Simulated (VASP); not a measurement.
These are vdW-DF-cx, VASP's PBE PAW potentials (set 64) (plane waves; VASP) values and carry that method's errors.

A VASP calculation is set up with these files.

**POSCAR**
```
PtS2
1
    1.7915018947    -3.1029723765    -0.0000000000
    1.7915018947     3.1029723765     0.0000000000
   -0.0000000000     0.0000000000     4.7029469018
Pt S
1 2
Direct
  0.0000000000   0.0000000000   1.0000000000
  0.3333330000   0.6666670000   0.2572368901
  0.6666670000   0.3333330000   0.7427631099
```

INCAR:
```
SYSTEM = PtS2
PREC = Accurate
ENCUT = 520
EDIFF = 1E-6
NELM = 100
ALGO = Normal
LREAL = .FALSE.
LASPH = .TRUE.
ISMEAR = 1
SIGMA = 0.1
GGA = CX
LUSE_VDW = .TRUE.
AGGAC = 0.0
LMAXMIX = 6
LWAVE = .FALSE.
LCHARG = .FALSE.
IBRION = 2
ISIF = 3
NSW = 60
EDIFFG = -0.02
```

KPOINTS:
```
K-points
0
Gamma
 9 9 6
0 0 0
```

POTCAR, in this order: Pt S (PBE.64 set). Program: vasp_std.

Output

**OSZICAR**
```
       N       E                     dE             d eps       ncg     rms          rms(c)
DAV:   1     0.122135121773E+03    0.12214E+03   -0.10785E+04  1884   0.132E+03
DAV:   2    -0.669938117523E+01   -0.12883E+03   -0.12600E+03  2350   0.252E+02
DAV:   3    -0.117525673199E+02   -0.50532E+01   -0.50217E+01  2399   0.529E+01
DAV:   4    -0.118051553929E+02   -0.52588E-01   -0.52579E-01  2301   0.594E+00
DAV:   5    -0.118060236960E+02   -0.86830E-03   -0.86827E-03  2476   0.746E-01    0.183E+01
DAV:   6    -0.107975024270E+02    0.10085E+01   -0.78528E+00  1867   0.287E+01    0.125E+01
DAV:   7    -0.105515459187E+02    0.24596E+00   -0.13999E+00  1874   0.131E+01    0.575E+00
DAV:   8    -0.105325189676E+02    0.19027E-01   -0.90748E-02  2133   0.226E+00    0.139E+00
DAV:   9    -0.105277252414E+02    0.47937E-02   -0.12374E-02  2196   0.126E+00    0.266E-01
DAV:  10    -0.105278387786E+02   -0.11354E-03   -0.18133E-03  2224   0.312E-01    0.697E-02
DAV:  11    -0.105278625652E+02   -0.23787E-04   -0.44174E-05  2357   0.597E-02    0.433E-02
DAV:  12    -0.105278643805E+02   -0.18154E-05   -0.56765E-06  2231   0.235E-02    0.121E-02
DAV:  13    -0.105278651890E+02   -0.80841E-06   -0.13560E-06  1665   0.952E-03
   1 F= -.10527865E+02 E0= -.10528201E+02  d E =-.105279E+02
       N       E                     dE             d eps       ncg     rms          rms(c)
DAV:   1    -0.105281671374E+02   -0.30276E-03   -0.16412E-02  1909   0.980E-01    0.145E-01
DAV:   2    -0.105279843507E+02    0.18279E-03   -0.91882E-04  2301   0.295E-01    0.746E-02
DAV:   3    -0.105279323146E+02    0.52036E-04   -0.11623E-04  2042   0.947E-02    0.343E-02
DAV:   4    -0.105279225765E+02    0.97381E-05   -0.58808E-05  2168   0.612E-02    0.152E-02
DAV:   5    -0.105279228161E+02   -0.23959E-06   -0.19282E-06  1332   0.118E-02
   2 F= -.10527923E+02 E0= -.10528263E+02  d E =-.576271E-04
       N       E                     dE             d eps       ncg     rms          rms(c)
DAV:   1    -0.105279468895E+02   -0.24313E-04   -0.99486E-04  1909   0.241E-01    0.365E-02
DAV:   2    -0.105279351160E+02    0.11774E-04   -0.54953E-05  2280   0.719E-02    0.190E-02
DAV:   3    -0.105279317318E+02    0.33841E-05   -0.72065E-06  2035   0.234E-02    0.848E-03
DAV:   4    -0.105279309209E+02    0.81091E-06   -0.36288E-06  1671   0.155E-02
   3 F= -.10527931E+02 E0= -.10528270E+02  d E =-.657320E-04
       N       E                     dE             d eps       ncg     rms          rms(c)
DAV:   1    -0.105282555301E+02   -0.32380E-03   -0.10880E-02  1860   0.789E-01    0.105E-01
DAV:   2    -0.105280524234E+02    0.20311E-03   -0.98945E-04  1986   0.338E-01    0.648E-02
DAV:   3    -0.105280180276E+02    0.34396E-04   -0.72790E-05  2224   0.919E-02    0.255E-02
DAV:   4    -0.105280078913E+02    0.10136E-04   -0.59171E-05  1972   0.486E-02    0.119E-02
DAV:   5    -0.105280074127E+02    0.47854E-06   -0.37372E-06  2035   0.154E-02
   4 F= -.10528007E+02 E0= -.10528350E+02  d E =-.764918E-04
```

### OUTCAR
```
------------------------ aborting loop because EDIFF is reached ----------------------------------------
  FORCE on cell =-STRESS in cart. coord.  units (eV):
  Direction    XX          YY          ZZ          XY          YZ          ZX
  --------------------------------------------------------------------------------------
  Total        0.0199353      0.0199354      0.0529890      0.0000000      0.0000000      0.0000000
  in kB        0.6109698      0.6109698      1.6239850      0.0000000      0.0000000      0.0000000
  external PRESSURE =       0.9486416 kB  Pullay stress =       0.0000000 kB
  volume of cell :       52.28
      direct lattice vectors                 reciprocal lattice vectors
     1.789787198 -3.100002434  0.000000000     0.279362821 -0.161290196 -0.000000000
     1.789787198  3.100002434 -0.000000000     0.279362821  0.161290196  0.000000000
     0.000000000 -0.000000000  4.711088438     0.000000000  0.000000000  0.212265173
 POSITION                                       TOTAL-FORCE (eV/Angst)
 -----------------------------------------------------------------------------------
      0.00000     -0.00000      4.71109        -0.000000     -0.000000      0.000000
      1.78979      1.03334      1.21095         0.000000      0.000000     -0.006019
      1.78979     -1.03334      3.50014        -0.000000      0.000000      0.006019
 -----------------------------------------------------------------------------------
    total drift:                               -0.000000      0.000000      0.000000
  FREE ENERGIE OF THE ION-ELECTRON SYSTEM (eV)
  ---------------------------------------------------
  free  energy   TOTEN  =       -10.5280074127 eV

  energy  without entropy=      -10.5290357065  energy(sigma->0) =      -10.52835018

 reached required accuracy - stopping structural energy minimisation
```
(Selected blocks of OUTCAR.)

CONTCAR:
```
PtS2
   1.00000000000000
     1.7897871979634215   -3.1000024344229535    0.0000000000000000
     1.7897871979634215    3.1000024344229535   -0.0000000000000000
     0.0000000000000000   -0.0000000000000000    4.7110884377041833
  Pt              S
     1     2
Direct
     0.0000000000000000    0.0000000000000000    1.0000000000000000
     0.3333330000000032    0.6666669999999968    0.2570426776249408
     0.6666669999999968    0.3333330000000032    0.7429573223750593
```

**OUTCAR**
```
 val. band max:        7.7763780254   @ k =   0.0000   0.0000   0.0000

 cond. band min:       7.9306043053   @ k =   0.3333   0.3333   0.0000


 Fermi energy:         7.8964583303

 k-point     1 :       0.0000    0.0000    0.0000
  band No.  band energies     occupation
      1      -8.1115      2.00000
      2      -4.7471      2.00000
      3       0.1669      2.00000
      4       0.7264      2.00000
      5       0.7264      2.00000
      6       3.5390      2.00000
      7       3.5390      2.00000
      8       5.2736      2.00000
      9       6.1990      2.00000
     10       6.1991      2.00000
     11       7.7764      2.07073
     12       8.9713     -0.00000
     13       8.9714     -0.00000
     14      11.4025      0.00000
     15      12.6982      0.00000

 k-point     2 :       0.1111   -0.0000    0.0000
  band No.  band energies     occupation
      1      -7.9571      2.00000
      2      -4.8523      2.00000
      3       0.3380      2.00000
      4       0.8272      2.00000
      5       0.8864      2.00000
      6       3.3053      2.00000
      7       3.4237      2.00000
      8       4.8859      2.00000
      9       6.0059      2.00000
     10       6.1294      2.00000
     11       7.3623      2.00000
     12       8.9547     -0.00000
     13       9.0117     -0.00000
     14      12.2084      0.00000
     15      13.2821      0.00000

 k-point     3 :       0.2222    0.0000    0.0000
  band No.  band energies     occupation
      1      -7.5217      2.00000
      2      -5.1109      2.00000
      3       0.7893      2.00000
      4       1.0859      2.00000
      5       1.3110      2.00000
      6       2.4910      2.00000
      7       3.2290      2.00000
      8       4.2585      2.00000
      9       5.6913      2.00000
     10       5.7787      2.00000
     11       6.4860      2.00000
     12       9.0719     -0.00000
     13       9.2649     -0.00000
     14      12.9181      0.00000
     15      14.1365      0.00000
...
```

Unless said otherwise, spin-orbit coupling is left out, though it shifts the bands of the heavy elements here.

The compound is PtS2 in the 1T layered structure. This run relaxes it. Symmetry was kept, so distortions that lower it aren't found. The start is the result of an earlier pass. The band edges printed are only the extremes on the 9 × 9 × 6 mesh: between its points the gap can be smaller or closed, so they don't show that PtS2 has a gap at this level. The smearing also partly fills the lowest conduction states at K.
